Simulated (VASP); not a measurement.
All values below come from LDA (Ceperley-Alder, Perdew-Zunger), VASP's LDA PAW potentials (set 64) (plane waves; VASP).

VASP ran on this input.

File POSCAR:
```
MoSe2 bilayer
1.0
  3.2530269571   0.0000000000   0.0000000000
 -1.6265134786   2.8172043914   0.0000000000
  0.0000000000   0.0000000000  25.4310787646
Mo Se
2 4
Direct
  0.6666670000   0.3333330000   0.3747140000
  0.3333330000   0.6666670000   0.6252860000
  0.3333330000   0.6666670000   0.4393620000
  0.3333330000   0.6666670000   0.3100660000
  0.6666670000   0.3333330000   0.6899340000
  0.6666670000   0.3333330000   0.5606380000
```

### INCAR
```
ALGO  =  Normal
EDIFF  =  1E-5
EDIFFG  =  -0.03
ENCUT  =  400
IBRION  =  2
ISIF  =  4
ISMEAR  =  0
LASPH  =  .True.
LCHARG  =  .False.
LMAXMIX  =  4
LREAL  =  .False.
LWAVE  =  .True.
NELM  =  100
NELMIN  =  4
NSW  =  50
PREC  =  Normal
SIGMA  =  0.05
SYSTEM  =  MoSe2 bilayer
```

File KPOINTS:
```
Automatic mesh
0
Gamma
12 12 1
0 0 0
```

POTCAR, in this order: Mo_sv Se (LDA.64 set). Program: vasp_std.

The resulting files:

### OSZICAR
```
       N       E                     dE             d eps       ncg     rms          rms(c)
DAV:   1     0.371820210752E+03    0.37182E+03   -0.24917E+04  1530   0.117E+03
DAV:   2    -0.221987538361E+02   -0.39402E+03   -0.38595E+03  1527   0.313E+02
DAV:   3    -0.463468188817E+02   -0.24148E+02   -0.23921E+02  1434   0.696E+01
DAV:   4    -0.471476075705E+02   -0.80079E+00   -0.79783E+00  1559   0.121E+01
DAV:   5    -0.471653152308E+02   -0.17708E-01   -0.17699E-01  1516   0.167E+00    0.282E+01
DAV:   6    -0.457936384837E+02    0.13717E+01   -0.14049E+01  1402   0.210E+01    0.763E+00
DAV:   7    -0.455095346836E+02    0.28410E+00   -0.88377E+00  1353   0.148E+01    0.752E+00
DAV:   8    -0.451402469340E+02    0.36929E+00   -0.15896E+00  1494   0.698E+00    0.161E+00
DAV:   9    -0.451450444142E+02   -0.47975E-02   -0.16142E-01  1555   0.181E+00    0.933E-01
DAV:  10    -0.451375811230E+02    0.74633E-02   -0.34150E-02  1517   0.108E+00    0.160E-01
DAV:  11    -0.451376336283E+02   -0.52505E-04   -0.19079E-03  1635   0.229E-01    0.516E-02
DAV:  12    -0.451377628498E+02   -0.12922E-03   -0.16066E-04  1232   0.514E-02    0.477E-02
DAV:  13    -0.451379741637E+02   -0.21131E-03   -0.37180E-04  1427   0.946E-02    0.368E-02
DAV:  14    -0.451381549442E+02   -0.18078E-03   -0.40511E-05  1184   0.320E-02    0.163E-02
DAV:  15    -0.451383330975E+02   -0.17815E-03   -0.56903E-05  1179   0.269E-02    0.123E-02
DAV:  16    -0.451383951237E+02   -0.62026E-04   -0.93301E-06  1018   0.132E-02    0.487E-03
DAV:  17    -0.451384280003E+02   -0.32877E-04   -0.27144E-06   928   0.619E-03    0.156E-03
DAV:  18    -0.451384495008E+02   -0.21501E-04   -0.34175E-06   946   0.444E-03    0.296E-03
DAV:  19    -0.451384644352E+02   -0.14934E-04   -0.84057E-07   799   0.321E-03    0.681E-04
DAV:  20    -0.451384809258E+02   -0.16491E-04   -0.80720E-07   772   0.193E-03    0.585E-04
DAV:  21    -0.451384873518E+02   -0.64260E-05   -0.31297E-07   729   0.123E-03
   1 F= -.45138487E+02 E0= -.45138487E+02  d E =-.451385E+02
       N       E                     dE             d eps       ncg     rms          rms(c)
DAV:   1    -0.451702938932E+02   -0.31813E-01   -0.13706E+00  1178   0.830E+00    0.103E+00
DAV:   2    -0.451517061182E+02    0.18588E-01   -0.13412E-01  1394   0.186E+00    0.540E-01
DAV:   3    -0.451468546919E+02    0.48514E-02   -0.41636E-02  1478   0.114E+00    0.483E-01
DAV:   4    -0.451446701086E+02    0.21846E-02   -0.57475E-03  1420   0.389E-01    0.291E-01
DAV:   5    -0.451442341138E+02    0.43599E-03   -0.23480E-03  1490   0.224E-01    0.757E-02
DAV:   6    -0.451442245126E+02    0.96012E-05   -0.10765E-04  1273   0.573E-02    0.396E-02
DAV:   7    -0.451442327658E+02   -0.82532E-05   -0.48798E-05  1201   0.256E-02
   2 F= -.45144233E+02 E0= -.45144233E+02  d E =-.574541E-02
       N       E                     dE             d eps       ncg     rms          rms(c)
DAV:   1    -0.451480123821E+02   -0.37879E-02   -0.13210E-01  1178   0.257E+00    0.320E-01
DAV:   2    -0.451463367964E+02    0.16756E-02   -0.12120E-02  1371   0.561E-01    0.162E-01
DAV:   3    -0.451459312982E+02    0.40550E-03   -0.38178E-03  1456   0.348E-01    0.150E-01
DAV:   4    -0.451457604291E+02    0.17087E-03   -0.52682E-04  1441   0.118E-01    0.888E-02
DAV:   5    -0.451457359529E+02    0.24476E-04   -0.20743E-04  1347   0.667E-02    0.243E-02
DAV:   6    -0.451457400404E+02   -0.40874E-05   -0.91372E-06   834   0.182E-02
   3 F= -.45145740E+02 E0= -.45145740E+02  d E =-.725269E-02
       N       E                     dE             d eps       ncg     rms          rms(c)
DAV:   1    -0.451457432561E+02   -0.73032E-05   -0.26501E-04  1227   0.114E-01    0.130E-02
DAV:   2    -0.451457401505E+02    0.31055E-05   -0.16609E-05   940   0.217E-02    0.697E-03
DAV:   3    -0.451457409324E+02   -0.78181E-06   -0.47333E-06   701   0.142E-02    0.585E-03
DAV:   4    -0.451457416051E+02   -0.67272E-06   -0.95945E-07   694   0.588E-03
   4 F= -.45145742E+02 E0= -.45145742E+02  d E =-.725425E-02
       N       E                     dE             d eps       ncg     rms          rms(c)
DAV:   1    -0.451463653426E+02   -0.62441E-03   -0.51814E-02  1178   0.174E+00    0.148E-01
DAV:   2    -0.451461269499E+02    0.23839E-03   -0.31624E-03  1336   0.347E-01    0.937E-02
DAV:   3    -0.451460448566E+02    0.82093E-04   -0.26820E-04  1563   0.103E-01    0.344E-02
DAV:   4    -0.451460123853E+02    0.32471E-04   -0.10870E-04  1241   0.521E-02    0.170E-02
DAV:   5    -0.451460127604E+02   -0.37504E-06   -0.12656E-05   757   0.214E-02
   5 F= -.45146013E+02 E0= -.45146013E+02  d E =-.271155E-03
       N       E                     dE             d eps       ncg     rms          rms(c)
DAV:   1    -0.451464841008E+02   -0.47172E-03   -0.57986E-02  1178   0.184E+00    0.156E-01
DAV:   2    -0.451462076489E+02    0.27645E-03   -0.35800E-03  1350   0.369E-01    0.997E-02
DAV:   3    -0.451461157752E+02    0.91874E-04   -0.30053E-04  1570   0.109E-01    0.369E-02
DAV:   4    -0.451460799297E+02    0.35845E-04   -0.12236E-04  1307   0.552E-02    0.179E-02
DAV:   5    -0.451460821061E+02   -0.21764E-05   -0.13239E-05   813   0.205E-02
   6 F= -.45146082E+02 E0= -.45146082E+02  d E =-.340501E-03
       N       E                     dE             d eps       ncg     rms          rms(c)
DAV:   1    -0.451464594125E+02   -0.37948E-03   -0.17321E-02  1178   0.886E-01    0.103E-01
DAV:   2    -0.451462781653E+02    0.18125E-03   -0.13538E-03  1336   0.212E-01    0.653E-02
DAV:   3    -0.451462352815E+02    0.42884E-04   -0.13785E-04  1505   0.727E-02    0.232E-02
DAV:   4    -0.451462201190E+02    0.15162E-04   -0.52504E-05  1189   0.363E-02    0.109E-02
DAV:   5    -0.451462248481E+02   -0.47291E-05   -0.49974E-06   680   0.124E-02
   7 F= -.45146225E+02 E0= -.45146225E+02  d E =-.142742E-03
       N       E                     dE             d eps       ncg     rms          rms(c)
DAV:   1    -0.451467631613E+02   -0.54304E-03   -0.35553E-02  1178   0.127E+00    0.147E-01
DAV:   2    -0.451464023073E+02    0.36085E-03   -0.27366E-03  1392   0.302E-01    0.930E-02
DAV:   3    -0.451463126998E+02    0.89607E-04   -0.28653E-04  1462   0.104E-01    0.327E-02
DAV:   4    -0.451462788891E+02    0.33811E-04   -0.10817E-04  1363   0.519E-02    0.155E-02
DAV:   5    -0.451462821599E+02   -0.32709E-05   -0.10029E-05   771   0.166E-02
   8 F= -.45146282E+02 E0= -.45146282E+02  d E =-.200054E-03
```

### OUTCAR
```
------------------------ aborting loop because EDIFF is reached ----------------------------------------
  FORCE on cell =-STRESS in cart. coord.  units (eV):
  Direction    XX          YY          ZZ          XY          YZ          ZX
  --------------------------------------------------------------------------------------
  Total       -0.2637314     -0.2637315     -0.2674118      0.0000000     -0.0000000      0.0000000
  in kB       -1.8130161     -1.8130166     -1.8383167      0.0000000     -0.0000000      0.0000000
  external PRESSURE =      -1.8214498 kB  Pullay stress =       0.0000000 kB
  volume of cell :      233.06
      direct lattice vectors                 reciprocal lattice vectors
     3.251464426 -0.000000000 -0.000000000     0.307553726  0.177566201  0.000000000
    -1.625732213  2.815851202  0.000000000     0.000000000  0.355132402  0.000000000
    -0.000000000 -0.000000000 25.455527056     0.000000000 -0.000000000  0.039284199
  FREE ENERGIE OF THE ION-ELECTRON SYSTEM (eV)
  ---------------------------------------------------
  free  energy   TOTEN  =       -45.1462821599 eV

  energy  without entropy=      -45.1462821599  energy(sigma->0) =      -45.14628216

 reached required accuracy - stopping structural energy minimisation
```
(Selected blocks of OUTCAR.)

CONTCAR:
```
MoSe2 bilayer
   1.00000000000000
     3.2514644257030283   -0.0000000000001558   -0.0000000000000000
    -1.6257322129016252    2.8158512015194024    0.0000000000000000
    -0.0000000000000000   -0.0000000000000000   25.4555270559088456
  Mo              Se
     2     4
Direct
     0.6666669999999968    0.3333330000000032    0.3747103942714022
     0.3333330000000032    0.6666669999999968    0.6252896057285979
     0.3333330000000032    0.6666669999999968    0.4399698178684118
     0.3333330000000032    0.6666669999999968    0.3095921652463955
     0.6666669999999968    0.3333330000000032    0.6904078347536043
     0.6666669999999968    0.3333330000000032    0.5600301821315882
```

### OUTCAR
```
 val. band max:        0.7199025125   @ k =   0.0000   0.0000   0.0000

 cond. band min:       1.8415057917   @ k =   0.1667   0.1667   0.0000


 Fermi energy:         0.9692984950

 k-point     1 :       0.0000    0.0000    0.0000
  band No.  band energies     occupation
      1     -59.9396      2.00000
      2     -59.9396      2.00000
      3     -34.3345      2.00000
      4     -34.3341      2.00000
      5     -34.0945      2.00000
      6     -34.0945      2.00000
      7     -34.0942      2.00000
      8     -34.0942      2.00000
      9     -14.0842      2.00000
     10     -13.9038      2.00000
     11     -13.0364      2.00000
     12     -12.7852      2.00000
     13      -5.5216      2.00000
     14      -4.8719      2.00000
     15      -2.1425      2.00000
     16      -1.7100      2.00000
     17      -1.7100      2.00000
     18      -1.7012      2.00000
     19      -1.7012      2.00000
     20      -0.8893      2.00000
     21      -0.6738      2.00000
     22      -0.6737      2.00000
     23      -0.6467      2.00000
     24      -0.6466      2.00000
     25      -0.0830      2.00000
     26       0.7199      2.00000
     27       3.4536      0.00000
     28       3.4536      0.00000
     29       3.5056      0.00000
     30       3.5056      0.00000
     31       3.7071      0.00000

 k-point     2 :       0.0833    0.0000    0.0000
  band No.  band energies     occupation
      1     -59.9376      2.00000
      2     -59.9376      2.00000
      3     -34.3300      2.00000
      4     -34.3297      2.00000
      5     -34.1157      2.00000
      6     -34.1156      2.00000
      7     -34.0992      2.00000
      8     -34.0991      2.00000
      9     -13.9820      2.00000
     10     -13.8026      2.00000
     11     -12.9780      2.00000
     12     -12.7334      2.00000
     13      -5.4002      2.00000
     14      -4.7505      2.00000
     15      -2.3047      2.00000
     16      -1.9688      2.00000
     17      -1.9532      2.00000
...
```

The cell is a sheet with vacuum, built from MoSe2 (2H layered).
